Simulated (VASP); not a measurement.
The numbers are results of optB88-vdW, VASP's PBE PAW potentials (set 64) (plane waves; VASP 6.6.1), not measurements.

VASP ran on this input.

**POSCAR**
```
Rh
2.734750
  0.0000000000   0.7071067646   0.7071067646
  0.7071067646   0.0000000000   0.7071067646
  0.7071067646   0.7071067646   0.0000000000
Rh
1
Cartesian
  0.0000000000   0.0000000000   0.0000000000
```

INCAR:
```
GGA=BO
ISIF=2
LREAL=.FALSE.
PARAM1=0.1833333333
LWAVE=.FALSE.
LMAXMIX=4   # l cut-off of mixed one-centre charges
ISMEAR=1   # Methfessel-Paxton
ALGO=Normal   # blocked Davidson
SYSTEM=Rh
LASPH=.TRUE.   # aspherical one-centre terms
LCHARG=.FALSE.
EDIFF=1E-7
ENCUT=520   # plane-wave cut-off (eV)
PREC=Accurate
PARAM2=0.22
AGGAC=0.0
NELM=100
LUSE_VDW=.TRUE.
SIGMA=0.1
```

File KPOINTS:
```
Automatic
0
G
16 16 16
0 0 0
```

POTCAR, in this order: Rh_pv (PBE.64 set). Program: vasp_std.

Output of the run:

### OUTCAR
```
 ion  position               nearest neighbor table
   1  0.000  0.000  0.000-
  LATTYP: Found a face centered cubic cell.
 ALAT       =     3.8675204488
 Subroutine PRICEL returns:
 Original cell was already a primitive cell.
 Subroutine GETGRP returns: Found 48 space group operations
The static configuration has the point symmetry O_h .
The dynamic configuration has the point symmetry O_h .
 Subroutine INISYM returns: Found 48 space group operations
 Subroutine IBZKPT returns following result:
 Found    145 irreducible k-points:

 Following reciprocal coordinates:
            Coordinates               Weight
  0.000000  0.000000  0.000000      1.000000
  0.062500  0.000000  0.000000      8.000000
  0.125000  0.000000  0.000000      8.000000
  0.187500  0.000000  0.000000      8.000000
  0.250000  0.000000  0.000000      8.000000
  0.312500  0.000000  0.000000      8.000000
  0.375000  0.000000  0.000000      8.000000
  0.437500  0.000000  0.000000      8.000000
  0.500000  0.000000  0.000000      4.000000
  0.062500  0.062500  0.000000      6.000000
  0.125000  0.062500  0.000000     24.000000
  0.187500  0.062500  0.000000     24.000000
  0.250000  0.062500  0.000000     24.000000
  0.312500  0.062500  0.000000     24.000000
  0.375000  0.062500  0.000000     24.000000
  0.437500  0.062500  0.000000     24.000000
  0.500000  0.062500  0.000000     24.000000
 -0.437500  0.062500  0.000000     24.000000
 -0.375000  0.062500  0.000000     24.000000
 -0.312500  0.062500  0.000000     24.000000
 -0.250000  0.062500  0.000000     24.000000
 -0.187500  0.062500  0.000000     24.000000
 -0.125000  0.062500  0.000000     24.000000
 -0.062500  0.062500  0.000000     12.000000
  0.125000  0.125000  0.000000      6.000000
  0.187500  0.125000  0.000000     24.000000
  0.250000  0.125000  0.000000     24.000000
  0.312500  0.125000  0.000000     24.000000
  0.375000  0.125000  0.000000     24.000000
  0.437500  0.125000  0.000000     24.000000
  0.500000  0.125000  0.000000     24.000000
 -0.437500  0.125000  0.000000     24.000000
 -0.375000  0.125000  0.000000     24.000000
 -0.312500  0.125000  0.000000     24.000000
 -0.250000  0.125000  0.000000     24.000000
 -0.187500  0.125000  0.000000     24.000000
 -0.125000  0.125000  0.000000     12.000000
  0.187500  0.187500  0.000000      6.000000
  0.250000  0.187500  0.000000     24.000000
  0.312500  0.187500  0.000000     24.000000
   k-points           NKPTS =    145   k-points in BZ     NKDIM =    145   number of bands    NBANDS=     11
   number of dos      NEDOS =    301   number of ions     NIONS =      1
   total plane-waves  NPLWV =   8000
   dimension x,y,z NGX =    20 NGY =   20 NGZ =   20
   dimension x,y,z NGXF=    40 NGYF=   40 NGZF=   40
   ions per type =               1
   PREC   = accura    normal or accurate (medium, high low for compatibility)
   ISTART =      0    job   : 0-new  1-cont  2-samecut
   ICHARG =      2    charge: 1-file 2-atom 10-const
   ISPIN  =      1    spin polarized calculation?
   LNONCOLLINEAR =      F non collinear calculations
   LSORBIT =      F    spin-orbit coupling
   INIWAV =      1    electr: 0-lowe 1-rand  2-diag
   ENCUT  =  520.0 eV  38.22 Ry    6.18 a.u.   5.08  5.08  5.08*2*pi/ulx,y,z
   NELM   =    100;   NELMIN=  2; NELMDL= -5     # of ELM steps
   EDIFF  = 0.1E-06   stopping-criterion for ELM
   LREAL  =      F    real-space projection
   NLSPLINE    = F    spline interpolate recip. space projectors
   LMAXMIX     =    4 max onsite mixed and CHGCAR
   VOSKOWN=      0    Vosko Wilk Nusair interpolation
...
```

OSZICAR:
```
       N       E                     dE             d eps       ncg     rms          rms(c)
DAV:   1     0.116479384973E+03    0.11648E+03   -0.94034E+03  3190   0.145E+03
DAV:   2    -0.285359085425E+01   -0.11933E+03   -0.11438E+03  3268   0.382E+02
DAV:   3    -0.429016984689E+01   -0.14366E+01   -0.14279E+01  3688   0.479E+01
DAV:   4    -0.429922514349E+01   -0.90553E-02   -0.90529E-02  3498   0.391E+00
DAV:   5    -0.429937576428E+01   -0.15062E-03   -0.15062E-03  3679   0.473E-01    0.864E+00
DAV:   6    -0.386877326633E+01    0.43060E+00   -0.10797E+00  3316   0.151E+01    0.294E+00
DAV:   7    -0.385622183196E+01    0.12551E-01   -0.12207E-02  3619   0.139E+00    0.150E+00
DAV:   8    -0.385280623179E+01    0.34156E-02   -0.28518E-03  3322   0.859E-01    0.111E-01
DAV:   9    -0.385275186532E+01    0.54366E-04   -0.46089E-05  3760   0.104E-01    0.161E-02
DAV:  10    -0.385275798437E+01   -0.61190E-05   -0.53903E-06  3352   0.327E-02    0.201E-03
DAV:  11    -0.385275809709E+01   -0.11271E-06   -0.10452E-07  2314   0.465E-03    0.152E-03
DAV:  12    -0.385275811541E+01   -0.18324E-07   -0.19970E-08  1820   0.207E-03
   1 F= -.38527581E+01 E0= -.38526395E+01  d E =-.355738E-03
```

### OUTCAR
```
------------------------ aborting loop because EDIFF is reached ----------------------------------------
  FORCE on cell =-STRESS in cart. coord.  units (eV):
  Direction    XX          YY          ZZ          XY          YZ          ZX
  --------------------------------------------------------------------------------------
  Total       -0.6325573     -0.6325573     -0.6325573      0.0000000      0.0000000      0.0000000
  in kB      -70.0765271    -70.0765271    -70.0765271      0.0000000      0.0000000      0.0000000
  external PRESSURE =     -70.0765271 kB  Pullay stress =       0.0000000 kB
  volume of cell :       14.46
      direct lattice vectors                 reciprocal lattice vectors
     0.000000000  1.933760224  1.933760224    -0.258563597  0.258563597  0.258563597
     1.933760224  0.000000000  1.933760224     0.258563597 -0.258563597  0.258563597
     1.933760224  1.933760224  0.000000000     0.258563597  0.258563597 -0.258563597
 POSITION                                       TOTAL-FORCE (eV/Angst)
 -----------------------------------------------------------------------------------
      0.00000      0.00000      0.00000         0.000000     -0.000000      0.000000
 -----------------------------------------------------------------------------------
    total drift:                                0.000000      0.000000      0.000000
  FREE ENERGIE OF THE ION-ELECTRON SYSTEM (eV)
  ---------------------------------------------------
  free  energy   TOTEN  =        -3.8527581154 eV

  energy  without entropy=       -3.8524023773  energy(sigma->0) =       -3.85263954
```
(Selected blocks of OUTCAR.)

The compound is Rh in the fcc structure. This cell is one point of a volume scan, at 1.03 of the reference volume.
